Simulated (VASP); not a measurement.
# YTiO3 (P1) in VASP: single point with PBE

Aim: the single point of YTiO3 with PBE.

Program: VASP 6.6.1. These are calculated values, not measurements. Logs are shortened: lines on timing, memory, paths and dates and some standing lists are left out, and cuts for length are marked.

## Step 1: The cell of the first run

The typed cell holds 20 atoms: a = 5.316 Å, b = 5.679 Å, c = 7.611 Å, α = 90.00°, β = 90.00°, γ = 90.00°.

## Step 2: Single point, PBE, collinear spin

INCAR reads:

```
SYSTEM = YTiO3
PREC = Accurate
ENCUT = 600
EDIFF = 1E-6
ISMEAR = -1
SIGMA = 0.1
LREAL = .False.
LASPH = .True.
NELM = 200
ALGO = Normal
ISIF = 2
LWAVE = .False.
LCHARG = .False.
ISPIN = 2
MAGMOM = 0 0 0 0 0 0 0 0 0 0 0 0 2 -2 2 -2 0 0 0 0
LORBIT = 11
LMAXMIX = 4
GGA = PE
NBANDS = 102
GGA_COMPAT = .False.
```

KPOINTS reads:

```
regular mesh
0
Gamma
  1 1 1
  0 0 0
```

POSCAR reads:

```
YTiO3
1.0
    5.3160000000      0.0000000000      0.0000000000
    0.0000000000      5.6790000000      0.0000000000
    0.0000000000      0.0000000000      7.6110000000
O Ti Y
12 4 4
Direct
    0.1261881000      0.4511500000      0.2478222700
    0.1926875100      0.1896012400      0.5553667500
    0.1944084100      0.1955440600      0.9376223700
    0.3102902400      0.6970202800      0.5534913200
    0.3150699700      0.6856342400      0.9384878800
    0.3770102400      0.9594528600      0.7488228700
    0.6135141500      0.0416346900      0.2528464500
    0.6974510600      0.3040329800      0.0561203900
    0.6846983000      0.3042910500      0.4397506500
    0.8129720000      0.8129851800      0.0545843400
    0.8154766000      0.8069899600      0.4396524300
    0.8737572000      0.5468296300      0.7533746100
    0.0023830300      0.5012023000      0.9951599000
    0.9927383000      0.5053855700      0.5048358000
    0.5029918100      0.0013852500      0.9958633000
    0.4994971000      0.9991211300      0.5040915300
    0.0270529600      0.9236597400      0.7527937000
    0.4836716900      0.4288941300      0.2537643000
    0.5164751200      0.5755280200      0.7551979100
    0.9741164600      0.0664690800      0.2520736100
```

Potentials or basis: VASP PAW PBE potentials, release 64 (O, Ti_sv, Y_sv).

The run is started by

```console
> cat potpaw_PBE.64/O/POTCAR potpaw_PBE.64/Ti_sv/POTCAR potpaw_PBE.64/Y_sv/POTCAR > POTCAR
> mpirun -np 1 vasp_gam > vasp.out
```

OUTCAR:

```text
SYSTEM = YTiO3
   PREC = Accurate
   ENCUT = 600
   EDIFF = 1E-6
   ISMEAR = -1
   LREAL = .False.
   LASPH = .True.
   NELM = 200
   ISIF = 2
   ISPIN = 2
   LORBIT = 11
   GGA = PE

 ion  position               nearest neighbor table
   1  0.126  0.451  0.248-  18 1.91  13 2.05  14 2.10  20 2.33
   2  0.193  0.190  0.555-  16 2.00  14 2.12  17 2.31  20 2.68  18 3.08
   3  0.194  0.196  0.938-  15 2.03  13 2.06  17 2.27  20 2.76  19 3.08  18 3.15
   4  0.310  0.697  0.553-  19 2.01  16 2.02  14 2.04  17 2.49  18 2.89
   5  0.315  0.686  0.938-  19 1.87  13 2.01  15 2.10  17 2.48  18 2.95
   6  0.377  0.959  0.749-  17 1.87  16 1.99  15 2.01  19 2.30
   7  0.614  0.042  0.253-  20 1.92  16 2.02  15 2.05  18 2.31
   8  0.697  0.304  0.056-  18 2.01  13 2.02  15 2.06  20 2.49  19 2.92
   9  0.685  0.304  0.440-  18 1.91  16 2.05  14 2.06  20 2.50  19 2.99
  10  0.813  0.813  0.055-  15 2.01  13 2.09  20 2.25  17 2.64  19 3.08
  11  0.815  0.807  0.440-  14 2.02  16 2.06  20 2.22  17 2.72  18 3.12
  12  0.874  0.547  0.753-  19 1.91  13 1.98  14 2.01  17 2.29
  13  0.002  0.501  0.995-  12 1.98   5 2.01   8 2.02   1 2.05   3 2.06  10 2.09  17 3.03  20 3.15
                            19 3.19  18 3.25  19 3.31  18 3.41
  14  0.993  0.505  0.505-  12 2.01  11 2.02   4 2.04   9 2.06   1 2.10   2 2.12  17 3.04  20 3.15
                            19 3.19  18 3.26  18 3.34  19 3.40
  15  0.503  0.001  0.996-   6 2.01  10 2.01   3 2.03   7 2.05   8 2.06   5 2.10  19 3.03  18 3.12
                            17 3.17  20 3.20  17 3.37  20 3.44
  16  0.499  0.999  0.504-   6 1.99   2 2.00   7 2.02   4 2.02   9 2.05  11 2.06  19 3.07  18 3.10
                            17 3.17  20 3.19  20 3.41  17 3.41
  17  0.027  0.924  0.753-   6 1.87   3 2.27  12 2.29   2 2.31   5 2.48   4 2.49  10 2.64  11 2.72
                            13 3.03  14 3.04  15 3.17  16 3.17  19 3.27  19 3.36  15 3.37  16 3.41
  18  0.484  0.429  0.254-   1 1.91   9 1.91   8 2.01   7 2.31   4 2.89   5 2.95   2 3.08  16 3.10
                            11 3.12  15 3.12   3 3.15  13 3.25  14 3.26  20 3.32  14 3.34  20 3.40
  19  0.516  0.576  0.755-   5 1.87  12 1.91   4 2.01   6 2.30   8 2.92   9 2.99  15 3.03  16 3.07
                            10 3.08   3 3.08  13 3.19  14 3.19  17 3.27  13 3.31  17 3.36  14 3.40
  20  0.974  0.066  0.252-   7 1.92  11 2.22  10 2.25   1 2.33   8 2.49   9 2.50   2 2.68   3 2.76
                            14 3.15  13 3.15  16 3.19  15 3.20  18 3.32  18 3.40  16 3.41  15 3.44

  LATTYP: Found a simple orthorhombic cell.
 ALAT       =     5.3160000000
 B/A-ratio  =     1.0682844244
 C/A-ratio  =     1.4317155756

  Lattice vectors:

 A1 = (   5.3160000000,   0.0000000000,   0.0000000000)
 A2 = (   0.0000000000,   5.6790000000,   0.0000000000)
 A3 = (   0.0000000000,   0.0000000000,   7.6110000000)

Analysis of symmetry for initial positions (statically):
=====================================================================
 Subroutine PRICEL returns:
 Original cell was already a primitive cell.

 Routine SETGRP: Setting up the symmetry group for a
 simple orthorhombic supercell.

 Subroutine GETGRP returns: Found  1 space group operations
 (whereof  1 operations were pure point group operations)
 out of a pool of  8 trial point group operations.

The static configuration has the point symmetry C_1 .

Analysis of symmetry for dynamics (positions and initial velocities):
=====================================================================
 Subroutine PRICEL returns:
 Original cell was already a primitive cell.

 Routine SETGRP: Setting up the symmetry group for a
 simple orthorhombic supercell.

 Subroutine GETGRP returns: Found  1 space group operations
 (whereof  1 operations were pure point group operations)
 out of a pool of  8 trial point group operations.

The dynamic configuration has the point symmetry C_1 .

Analysis of structural, dynamic, and magnetic symmetry:
=====================================================================
 Subroutine PRICEL returns:
 Original cell was already a primitive cell.

 Routine SETGRP: Setting up the symmetry group for a
 simple orthorhombic supercell.

 Subroutine GETGRP returns: Found  1 space group operations
 (whereof  1 operations were pure point group operations)
 out of a pool of  8 trial point group operations.

[... 104 lines left out ...]
   ISTART =      0    job   : 0-new  1-cont  2-samecut
   ICHARG =      2    charge: 1-file 2-atom 10-const
   ISPIN  =      2    spin polarized calculation?
   LNONCOLLINEAR =      F non collinear calculations
   LSORBIT =      F    spin-orbit coupling
   LASPH  =      T    aspherical Exc in radial PAW
   ENCUT  =  600.0 eV  44.10 Ry    6.64 a.u.  10.62 11.34 15.20*2*pi/ulx,y,z
   NELM   =    200;   NELMIN=  2; NELMDL= -5     # of ELM steps
   EDIFF  = 0.1E-05   stopping-criterion for ELM
   LREAL  =      F    real-space projection
   EDIFFG = 0.1E-04   stopping-criterion for IOM
   NSW    =      0    number of steps for IOM
   IBRION =     -1    ionic relax: 0-MD 1-quasi-New 2-CG
   NFREE  =      0    steps in history (QN), initial steepest desc. (CG)
   ISIF   =      2    stress and relaxation
   ISYM   =      2    0-nonsym 1-usesym 2-fastsym
   POTIM  = 0.5000    time-step for ionic-motion
   TEBEG  =    0.0;   TEEND  =   0.0 temperature during run
   PSTRESS=    0.0 pullay stress
   NELECT =     164.0000    total number of electrons
   NUPDOWN=      -1.0000    fix difference up-down
   EMIN   =  10.00;   EMAX   =-10.00  energy-range for DOS
   EFERMI =   0.00;   METHOD = LEGACY
   ISMEAR =    -1;   SIGMA  =   0.10  broadening in eV -4-tet -1-fermi 0-gaus
   EFERMI_NEDOS =   21; number of points for ismear=-14 and -15
   IALGO  =     38    algorithm
   IMIX   =      4    mixing-type and parameters
     AMIX     =   0.40;   BMIX     =  1.00
     AMIX_MAG =   1.60;   BMIX_MAG =  1.00
  volume/ion in A,a.u.               =      11.49        77.53
  Fermi-wavevector in a.u.,A,eV,Ry     =   1.463041  2.764747 29.123133  2.140490
  Thomas-Fermi vector in A             =   2.579183
   LORBIT       =     11    0 simple, 1 ext, 2 COOP (PROOUT), +10 PAW based schemes
   GGA     = PE    functional components
   LHFCALC =     F    Hartree Fock is set to
   AEXX    =    0.0000 exact exchange contribution
   IVDW    =     0    specifies the selected vdW correction
   LEPSILON=     F    determine dielectric tensor
   LRPA    =     F    only Hartree local field effects (RPA)
 spin polarized calculation
  energy-cutoff  :      600.00
  volume of cell :      229.77
 maximum number of plane-waves:      3845
 NGX is ok and might be reduce to    42
   NGX = 21   NGY = 23   NGZ = 31

 number of electron     164.0000002 magnetization      -0.0035592

 number of electron     164.0000002 magnetization       0.0860158

 Free energy of the ion-electron system (eV)
  ---------------------------------------------------
  ext. energy  EPLUGINS =         0.00000000
  ---------------------------------------------------
  free energy    TOTEN  =      -163.99437413 eV

  energy without entropy =     -163.71440756  energy(sigma->0) =     -163.85439085

 E-fermi :   6.9331     XC(G=0): -11.4415

 val. band max:        6.8824662467   @ k =   0.0000   0.0000   0.0000
 cond. band min:       6.9753169464   @ k =   0.0000   0.0000   0.0000
 fundamental gap:      0.0928506997
 Fermi energy:         6.9331392894

 spin component 1

 k-point     1 :       0.0000    0.0000    0.0000
  band No.  band energies     occupation
      1     -51.5955      1.00000
      2     -51.1782      1.00000
      3     -51.0822      1.00000
      4     -50.7136      1.00000
      5     -35.3444      1.00000
      6     -35.3045      1.00000
[... 86 lines left out ...]
     93       8.9580      0.00000
     94       9.5499      0.00000
 Fermi energy:         6.9331392894

 spin component 2

 k-point     1 :       0.0000    0.0000    0.0000
  band No.  band energies     occupation
      1     -51.6005      1.00000
      2     -51.1985      1.00000
      3     -51.0829      1.00000
      4     -50.6175      1.00000
      5     -35.3434      1.00000
      6     -35.3052      1.00000
[... 86 lines left out ...]
     93       8.9641      0.00000
     94       9.5393      0.00000
 [bands above 94 left out]

------------------------ aborting loop because EDIFF is reached ----------------------------------------

  FORCE on cell =-STRESS in cart. coord.  units (eV):
  Direction    XX          YY          ZZ          XY          YZ          ZX
  --------------------------------------------------------------------------------------
  -------------------------------------------------------------------------------------
  Total       69.8358598     34.3025827     31.7272826     -6.1231281      0.6118300     -0.4421838
  in kB      486.9568774    239.1876979    221.2304465    -42.6958202      4.2662154     -3.0832933
  external PRESSURE =     315.7916739 kB  Pullay stress =       0.0000000 kB

 VOLUME and BASIS-vectors are now :
 -----------------------------------------------------------------------------
  energy-cutoff  :      600.00
  volume of cell :      229.77
      direct lattice vectors                 reciprocal lattice vectors
     5.316000000  0.000000000  0.000000000     0.188111362  0.000000000  0.000000000
     0.000000000  5.679000000  0.000000000     0.000000000  0.176087339  0.000000000
     0.000000000  0.000000000  7.611000000     0.000000000  0.000000000  0.131388779

 POSITION                                       TOTAL-FORCE (eV/Angst)
 -----------------------------------------------------------------------------------
      0.67082      2.56208      1.88618        -5.331652      0.144986      0.049798
      1.02433      1.07675      4.22690        -1.458761      1.953501     -2.630669
      1.03348      1.11049      7.13624        -1.234790      1.813296      2.517093
      1.64950      3.95838      4.21262        -2.457661     -1.867761     -3.955394
      1.67491      3.89372      7.14283        -4.095065     -0.288116      6.185378
      2.00419      5.44873      5.69929         9.094587      1.783003      0.406294
[... 12 lines left out ...]
      2.74558      3.26842      5.74781        -1.609407     -4.371045     -2.383438
      5.17840      0.37748      1.91853         1.834406      0.265981     -0.115586
 -----------------------------------------------------------------------------------
    total drift:                               -0.000762     -0.000516     -0.000304

  FREE ENERGIE OF THE ION-ELECTRON SYSTEM (eV)
  ---------------------------------------------------
  free  energy   TOTEN  =      -163.9943741315 eV

  energy  without entropy=     -163.7144075597  energy(sigma->0) =     -163.85439085

 total charge

# of ion       s       p       d       f       tot
--------------------------------------------------
    1        1.570   3.590   0.000   0.000   5.160
    2        1.558   3.469   0.000   0.000   5.027
    3        1.559   3.472   0.000   0.000   5.031
    4        1.563   3.552   0.000   0.000   5.116
    5        1.573   3.588   0.000   0.000   5.161
    6        1.586   3.640   0.000   0.000   5.226
[... 12 lines left out ...]
   19        2.261   6.854   1.752   0.372  11.239
   20        2.202   6.600   1.251   0.231  10.284
--------------------------------------------------
tot         36.486  94.455  13.283   1.205 145.429

 magnetization (x)

# of ion       s       p       d       f       tot
--------------------------------------------------
    1        0.000  -0.001   0.000   0.000  -0.001
    2        0.001   0.024   0.000   0.000   0.024
    3       -0.001  -0.026   0.000   0.000  -0.027
    4        0.001   0.015   0.000   0.000   0.016
    5       -0.001  -0.012   0.000   0.000  -0.013
    6       -0.000  -0.002   0.000   0.000  -0.003
[... 12 lines left out ...]
   19       -0.000  -0.000   0.004  -0.000   0.004
   20        0.001   0.001   0.001  -0.000   0.003
--------------------------------------------------
tot          0.000  -0.006   0.074  -0.000   0.068
```

Run time: 5.7 min. Hardware: 1 thread of Intel Xeon 8481C, shared host; peak memory 0.45 GiB.

What came out:

| Item | Value |
| --- | --- |
| Free energy | -163.9944 eV |
| Pressure | 31.6 GPa |
| Largest force | 9.277 eV/Å |
| Net moment | 0.09 μB per cell |
| Site moments | O -0.00, +0.02, -0.03, -0.01, -0.02, +0.01 (each value once); Ti +0.51, -0.52, +0.57, -0.49; Y -0.00, +0.01, +0.00 (each value once) μB |
| Valence electrons inside the program's atomic spheres | O 5.16, 5.03, 5.12, 5.23, 5.20, 5.11, 5.14, 5.04, 5.19 (each value once); Ti 10.22, 10.19, 10.25, 10.27; Y 10.45, 11.07, 11.24, 10.28 |

Forces on the atoms (eV/Å):
```
O   -5.332  0.145  0.050
O   -1.459  1.954 -2.631
O   -1.235  1.813  2.517
O   -2.458 -1.868 -3.955
O   -4.095 -0.288  6.185
O    9.095  1.783  0.406
O   -8.407 -2.309 -0.527
O    2.348  1.464 -3.783
O    4.015  1.306  5.764
O    1.368 -1.890 -2.491
O    1.056 -1.941  2.486
O    5.310 -0.150 -0.452
Ti  -0.062 -0.788  1.002
Ti   0.535 -0.605 -0.710
Ti   0.153  0.646  0.002
Ti  -0.117  0.191  0.106
Y   -2.918  0.906 -0.079
Y    1.977  3.735 -1.394
Y   -1.609 -4.371 -2.383
Y    1.834  0.266 -0.116
```

Levels at points of the mesh, in eV from the Fermi level:
Spin up:
```tsv
k point	band 78	band 79	band 80	band 81	band 82	band 83	band 84	band 85	band 86	band 87
(0.00, 0.00, 0.00)	-2.15	-1.66	-1.48	-0.67	-0.05	0.04	0.44	0.46	0.68	0.76
```
Spin down:
```
           k point  band 79  band 80  band 81  band 82  band 83  band 84  band 85  band 86
(0.00, 0.00, 0.00)    -1.65    -1.49    -0.66    -0.08     0.12     0.40     0.49     0.72
```

Caveat: the k points lie up to 1.18 Å⁻¹ apart, too coarse for converged energies, forces and pressures; forces of over 1 eV/Å act on the atoms, so gaps and moduli don't describe the material at rest.
